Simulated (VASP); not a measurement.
# CaSb2: structure and properties in VASP, part 5 of 6

How well does rev-vdW-DF2 reproduce what experiment finds for CaSb2? The cell is relaxed first, and properties follow on it. The start is a computed cell from the Materials Project.

VASP 6.6.1, plane waves and PAW; the level of theory is named at each step.

Still holding for the runs below: The k-mesh is coarse for a metal.

So far. Step 6 (Total and projected DOS (rev-vdW-DF2)): The finer mesh and the other smearing move the Fermi level by -0.01 eV from the 5×5×3 run, a small shift, which tests the Fermi level alone. Of the states within 0.3 eV of the Fermi level, the largest shares in the PAW spheres are Sb p 29 % and Ca d 8 %. The rest lies in smaller channels or between the spheres. Step 7 (Zone-centre phonons (rev-vdW-DF2)): The three acoustic modes lie within 0.2 cm⁻¹ of zero, and all others are real.

**8. Bands along the symmetry lines (rev-vdW-DF2 + SOC)**

This step: rev-vdW-DF2, spin-orbit coupling; plane waves and PAW (Ca_sv, Sb) (VASP 6.6.1).

Levels along the symmetry lines show where the bands peak and cross; KPOINTS_OPT computes them in the converged potential. Spin-orbit coupling needs spinors and the noncollinear program, where each band holds one electron.

File INCAR:

```
SYSTEM = CaSb2
PREC = Accurate
ENCUT = 400
EDIFF = 1E-06
NELM = 100
ISMEAR = 0
SIGMA = 0.05
LREAL = .FALSE.
ALGO = Normal
GGA = MK
AGGAC = 0
LUSE_VDW = .TRUE.
PARAM1 = 0.1234
PARAM2 = 0.711357
ZAB_VDW = -1.8867
LASPH = .TRUE.
LNONCOLLINEAR = .TRUE.
MAGMOM = 0 0 0 0 0 0 0 0 0 0 0 0 0 0 0 0 0 0
NBANDS = 52
GGA_COMPAT = .FALSE.
LSORBIT = .TRUE.
LORBIT = 11
LWAVE = .FALSE.
LCHARG = .FALSE.
KPAR = 4
```

File POSCAR:

```
CaSb2
1.0
    4.6133572544      0.0000000000     -0.0372027754
    0.0000000000      4.3505645166      0.0000000000
   -2.0632943175      0.0000000000      8.4712072377
Ca Sb
2 4
Direct
    0.4132581251      0.2500000000      0.2961817888
    0.5867418749      0.7500000000      0.7038182112
    0.7904648629      0.2500000000      0.0189481984
    0.2095351371      0.7500000000      0.9810518016
    0.0497974111      0.2500000000      0.6232891444
    0.9502025889      0.7500000000      0.3767108556
```

File KPOINTS:

```
Automatic mesh
0
Gamma
4 4 2
0 0 0
```

File KPOINTS_OPT:

```
Line mode
16
Line-mode
Reciprocal
  0.00000000   0.00000000   0.00000000 GAMMA
  0.00000000   0.00000000   0.50000000 Y

  0.00000000   0.00000000   0.50000000 Y
 -0.46299122   0.00000000   0.71391175 H

 -0.46299122   0.00000000   0.71391175 H
 -0.50000000   0.00000000   0.50000000 C

 -0.50000000   0.00000000   0.50000000 C
 -0.50000000   0.50000000   0.50000000 E

 -0.50000000   0.50000000   0.50000000 E
 -0.53700878   0.50000000   0.28608825 M1

 -0.53700878   0.50000000   0.28608825 M1
 -0.50000000   0.50000000   0.00000000 A

 -0.50000000   0.50000000   0.00000000 A
 -0.50000000   0.00000000   0.00000000 X

 -0.50000000   0.00000000   0.00000000 X
 -0.53700878   0.00000000   0.28608825 H1

 -0.46299122   0.50000000   0.71391175 M
  0.00000000   0.50000000   0.50000000 D

  0.00000000   0.50000000   0.50000000 D
  0.00000000   0.50000000   0.00000000 Z

  0.00000000   0.00000000   0.50000000 Y
  0.00000000   0.50000000   0.50000000 D
```

The projector-augmented-wave data sets are Ca_sv and Sb (PBE family, release 64).

Run with:

```
$ mpirun -np 4 vasp_ncl
```

What it wrote:

```text
[... set-up lines as in an earlier step ...]
 entering main loop
       N       E                     dE             d eps       ncg     rms          rms(c)
DAV:   1     0.291039999816E+03    0.29104E+03   -0.14428E+04  1976   0.109E+03
DAV:   2     0.111122153135E+02   -0.27993E+03   -0.27098E+03  2096   0.313E+02
DAV:   3    -0.120642267358E+02   -0.23176E+02   -0.22600E+02  2696   0.729E+01
DAV:   4    -0.137286795688E+02   -0.16645E+01   -0.16507E+01  3176   0.178E+01
DAV:   5    -0.138184217836E+02   -0.89742E-01   -0.89592E-01  2824   0.354E+00    0.672E+00
DAV:   6    -0.137031961837E+02    0.11523E+00   -0.23195E-01  2448   0.285E+00    0.412E+00
DAV:   7    -0.136851233754E+02    0.18073E-01   -0.94454E-02  2384   0.197E+00    0.216E+00
DAV:   8    -0.136860780224E+02   -0.95465E-03   -0.14949E-02  2336   0.893E-01    0.214E-01
DAV:   9    -0.136845065300E+02    0.15715E-02   -0.92464E-03  2528   0.527E-01    0.738E-02
DAV:  10    -0.136846700267E+02   -0.16350E-03   -0.99601E-04  2680   0.153E-01    0.345E-02
DAV:  11    -0.136846904580E+02   -0.20431E-04   -0.58380E-05  2792   0.410E-02    0.203E-02
DAV:  12    -0.136847070341E+02   -0.16576E-04   -0.15799E-05  2168   0.271E-02    0.788E-03
DAV:  13    -0.136847098356E+02   -0.28014E-05   -0.34650E-06  2040   0.101E-02    0.223E-03
DAV:  14    -0.136847098341E+02    0.15193E-08   -0.43457E-07  1424   0.412E-03
   1 F= -.13684710E+02 E0= -.13682587E+02  d E =-.424614E-02  mag=    -0.0000     0.0000    -0.0000
 Start KPOINTS_OPT (optional k-point list driver)
k-point batch [1-18\176]
       N       E                     dE             ncg
DAV:   1     0.611913064836E+03   -0.77031E+03     1888
DAV:   2    -0.467930240466E+04   -0.52912E+04     2096
DAV:   3    -0.509410398164E+04   -0.41480E+03     2700
DAV:   4    -0.512393885492E+04   -0.29835E+02     3400
DAV:   5    -0.512555032385E+04   -0.16115E+01     2784
DAV:   6    -0.512558617385E+04   -0.35850E-01     2936
DAV:   7    -0.512558827319E+04   -0.20993E-02     2936
DAV:   8    -0.512558841183E+04   -0.13864E-03     2560
DAV:   9    -0.512558842240E+04   -0.10562E-04     1856
DAV:  10    -0.512558842337E+04   -0.97158E-06     1752
[...]
k-point batch [163-176\176]
       N       E                     dE             ncg
DAV:   1     0.232606481416E+04   -0.66785E+04     1488
DAV:   2    -0.174295737931E+04   -0.40690E+04     1596
DAV:   3    -0.207525702656E+04   -0.33230E+03     2068
DAV:   4    -0.209909791714E+04   -0.23841E+02     2512
DAV:   5    -0.210037809641E+04   -0.12802E+01     2200
DAV:   6    -0.210039630152E+04   -0.18205E-01     2312
DAV:   7    -0.210039715446E+04   -0.85294E-03     2256
DAV:   8    -0.210039719502E+04   -0.40564E-04     2128
DAV:   9    -0.210039719729E+04   -0.22702E-05     1328
DAV:  10    -0.210039719747E+04   -0.17779E-06     1248
```

It took 4.7 min on 4 MPI ranks of Intel Xeon 6975P-C (Granite Rapids), shared host; peak memory 3.5 GiB.

Parts of OUTCAR (step 8):

```text
   k-points           NKPTS =     18   k-points in BZ     NKDIM =     18   number of bands    NBANDS=     52

   NELECT =      40.0000    total number of electrons

 E-fermi :   6.3644

 k-point     1 :       0.0000    0.0000    0.0000
  band No.  band energies     occupation
    ...
     34       4.0882      1.00000
     35       4.3045      1.00000
     36       4.3045      1.00000
     37       5.7817      1.00000
     38       5.7817      1.00000
     39       6.6903      0.00000
     40       6.6903      0.00000
     41       6.9261      0.00000
     42       6.9261      0.00000
     43       7.2515      0.00000
    ...

Total vdW correction in eV:      7.5919225

  Total        0.2570729     -0.1235992     -0.3529750      0.0000000      0.0000000     -0.0280783
  in kB        2.4272403     -1.1670033     -3.3327319      0.0000000      0.0000000     -0.2651109
  external PRESSURE =      -0.6908317 kB  Pullay stress =       0.0000000 kB

 POSITION                                       TOTAL-FORCE (eV/Angst)
 -----------------------------------------------------------------------------------
      1.29540      1.08764      2.49364         0.013830     -0.000000     -0.040911
      1.25467      3.26292      5.94036        -0.013830      0.000000      0.040911
      3.60760      1.08764      0.13111        -0.146269      0.000000     -0.158148
     -1.05754      3.26292      8.30290         0.146269      0.000000      0.158148
     -1.05630      1.08764      5.27816         0.060785      0.000000     -0.046173
      3.60636      3.26292      3.15585        -0.060785      0.000000      0.046173
 -----------------------------------------------------------------------------------
    total drift:                               -0.000000     -0.000000     -0.000000

  FREE ENERGIE OF THE ION-ELECTRON SYSTEM (eV)
  ---------------------------------------------------
  free  energy   TOTEN  =       -13.6847098341 eV

  energy  without entropy=      -13.6804636900  energy(sigma->0) =      -13.68258676

Total vdW correction in eV:      7.5919050

 Spin-Orbit-Coupling matrix elements
 Ion:    1  E_soc:     -0.0063191
 Ion:    2  E_soc:     -0.0063191
 Ion:    3  E_soc:     -0.1382552
 Ion:    4  E_soc:     -0.1382552
 Ion:    5  E_soc:     -0.1356998
 Ion:    6  E_soc:     -0.1356998

 magnetization (x)
# of ion       s       p       d       tot
------------------------------------------
    1        0.000   0.000   0.000   0.000
    2        0.000   0.000   0.000   0.000
    3        0.000   0.000   0.000   0.000
    4        0.000   0.000   0.000   0.000
    5        0.000   0.000   0.000   0.000
    6        0.000   0.000   0.000   0.000
--------------------------------------------------
tot          0.000   0.000   0.000   0.000

 magnetization (y)
# of ion       s       p       d       tot
------------------------------------------
    1       -0.000   0.000  -0.000  -0.000
    2       -0.000   0.000  -0.000  -0.000
    3        0.000   0.000  -0.000   0.000
    4        0.000   0.000  -0.000   0.000
    5       -0.000  -0.000   0.000  -0.000
    6       -0.000  -0.000   0.000  -0.000
--------------------------------------------------
tot         -0.000  -0.000  -0.000  -0.000

 magnetization (z)
# of ion       s       p       d       tot
------------------------------------------
    1        0.000   0.000   0.000   0.000
    2        0.000   0.000   0.000   0.000
    3        0.000   0.000   0.000   0.000
    4        0.000   0.000   0.000   0.000
    5        0.000   0.000   0.000   0.000
    6        0.000   0.000   0.000   0.000
--------------------------------------------------
tot          0.000   0.000   0.000   0.000

[... 7 parts as in an earlier step ...]

[... 9 further parts left out ...]
```

This step gave:

* SCF cycles: 14
* bands: 52
* irreducible k-points: 18
* free energy (TOTEN): -13.68 eV
* energy at zero smearing: -13.68 eV
* Fermi energy: 6.364 eV
* pressure: -0.06908 GPa

On-site spin-orbit energy by atom:

| atom | on-site spin-orbit energy (eV) |
| --- | --- |
| Ca1 | -0.006 |
| Ca2 | -0.006 |
| Sb3 | -0.138 |
| Sb4 | -0.138 |
| Sb5 | -0.136 |
| Sb6 | -0.136 |

The electronic bands at the labelled points (eV, zero at the Fermi level; # counts the bands kept):

| point | #19 | #20 | #21 | #22 | #23 | #24 | #25 | #26 |
| --- | --- | --- | --- | --- | --- | --- | --- | --- |
| Γ | 0.33 | 0.33 | 0.56 | 0.56 | 0.89 | 0.89 | 1.41 | 1.41 |
| 0.47 of the way | 0.18 | 0.18 | 0.46 | 0.46 | 1.03 | 1.03 | 1.49 | 1.49 |
| Y | 0.27 | 0.27 | 0.71 | 0.71 | 0.77 | 0.77 | 1.31 | 1.31 |
| 0.53 of the way | 0.00 | 0.00 | 0.52 | 0.52 | 0.75 | 0.75 | 1.63 | 1.63 |
| H | -0.10 | -0.10 | 0.18 | 0.18 | 0.47 | 0.47 | 0.63 | 0.63 |
| 0.47 of the way | 0.00 | 0.00 | 0.17 | 0.17 | 0.46 | 0.46 | 0.63 | 0.63 |
| C | 0.01 | 0.01 | 0.19 | 0.19 | 0.40 | 0.40 | 0.75 | 0.75 |
| 0.47 of the way | -0.94 | -0.94 | 1.06 | 1.06 | 1.18 | 1.18 | 2.34 | 2.34 |
| E | -1.76 | -1.76 | 1.46 | 1.46 | 1.46 | 1.46 | 2.50 | 2.50 |
| 0.47 of the way | -1.71 | -1.71 | 1.32 | 1.32 | 1.37 | 1.37 | 2.63 | 2.63 |
| M1 | -1.61 | -1.61 | 1.13 | 1.13 | 1.20 | 1.20 | 2.80 | 2.80 |
| 0.47 of the way | -1.49 | -1.49 | 1.10 | 1.10 | 1.17 | 1.17 | 2.44 | 2.44 |
| A | -1.45 | -1.45 | 1.22 | 1.22 | 1.22 | 1.22 | 2.16 | 2.16 |
| 0.47 of the way | -1.21 | -1.21 | 1.10 | 1.10 | 1.29 | 1.29 | 2.30 | 2.30 |
| X | -0.54 | -0.54 | -0.29 | -0.29 | 0.66 | 0.66 | 0.91 | 0.91 |
| 0.47 of the way | -0.41 | -0.41 | -0.14 | -0.14 | 0.61 | 0.61 | 0.80 | 0.80 |
| H1 | -0.10 | -0.10 | 0.18 | 0.18 | 0.47 | 0.47 | 0.63 | 0.63 |
| jump to M | -1.61 | -1.61 | 1.13 | 1.13 | 1.20 | 1.20 | 2.80 | 2.80 |
| 0.47 of the way | -1.77 | -1.77 | 1.57 | 1.57 | 1.67 | 1.67 | 2.17 | 2.17 |
| D | -1.34 | -1.34 | -0.06 | -0.06 | -0.06 | -0.06 | 1.96 | 1.96 |
| 0.47 of the way | -1.22 | -1.22 | -0.04 | -0.04 | -0.02 | -0.02 | 1.38 | 1.38 |
| Z | -0.65 | -0.65 | 0.03 | 0.03 | 0.03 | 0.03 | 0.28 | 0.28 |
| jump to Y | 0.27 | 0.27 | 0.71 | 0.71 | 0.77 | 0.77 | 1.31 | 1.31 |
| 0.47 of the way | -0.52 | -0.52 | 0.62 | 0.62 | 1.06 | 1.06 | 1.24 | 1.24 |
| D | -1.34 | -1.34 | -0.06 | -0.06 | -0.06 | -0.06 | 1.96 | 1.96 |

Of the projections kept (Ca, Sb), the largest for each band there; the rest of the weight can lie on other orbitals:

| point | #19 | #20 | #21 | #22 | #23 | #24 | #25 | #26 |
| --- | --- | --- | --- | --- | --- | --- | --- | --- |
| Γ | Sb 0.66 | Sb 0.66 | Sb 0.94 | Sb 0.94 | Sb 0.93 | Sb 0.93 | Sb 0.54 | Sb 0.54 |
| Y | Sb 0.93 | Sb 0.93 | Ca 0.70 | Ca 0.70 | Sb 0.86 | Sb 0.86 | Sb 0.89 | Sb 0.89 |
| H | Sb 0.85 | Sb 0.85 | Sb 0.87 | Sb 0.87 | Sb 0.83 | Sb 0.83 | Sb 0.75 | Sb 0.75 |
| C | Sb 0.88 | Sb 0.88 | Sb 0.90 | Sb 0.90 | Sb 0.68 | Sb 0.68 | Sb 0.68 | Sb 0.68 |
| E | Sb 0.78 | Sb 0.78 | Sb 0.74 | Sb 0.74 | Sb 0.74 | Sb 0.74 | Ca 0.61 | Ca 0.61 |
| M1 | Sb 0.78 | Sb 0.78 | Sb 0.73 | Sb 0.73 | Sb 0.73 | Sb 0.73 | Ca 0.54 | Ca 0.55 |

Force by atom:

| atom | x (eV/Å) | y (eV/Å) | z (eV/Å) | size |
| --- | --- | --- | --- | --- |
| Ca1 | 0.014 | 0.000 | -0.041 | 0.043 |
| Ca2 | -0.014 | 0.000 | 0.041 | 0.043 |
| Sb3 | -0.146 | 0.000 | -0.158 | 0.215 |
| Sb4 | 0.146 | 0.000 | 0.158 | 0.215 |
| Sb5 | 0.061 | 0.000 | -0.046 | 0.076 |
| Sb6 | -0.061 | 0.000 | 0.046 | 0.076 |

There is no gap at this level.

Of the bands kept, 6 cross the Fermi level on this path (spinor bands, one electron each).

(Part 5 of 6 ends here.)

[Lines on the potential files, build, host, timing and source positions are cut from VASP's logs without a mark.]

[Logs are printed without paths, hosts, clocks, repeated set-up lines and the standing remarks that a program may print on its own settings, such as how far it seeks lower states.]

[Hosts, paths, dates, database ids (printed as entryN), source tags and the programs' standing remarks are cut or masked in the printed files.]

[A measured line is paired with the nearest computed mode of its activity, which favours agreement.]

[In band tables of VASP the shares of atoms and orbitals are scaled to a sum of 1 inside the atoms' spheres.]
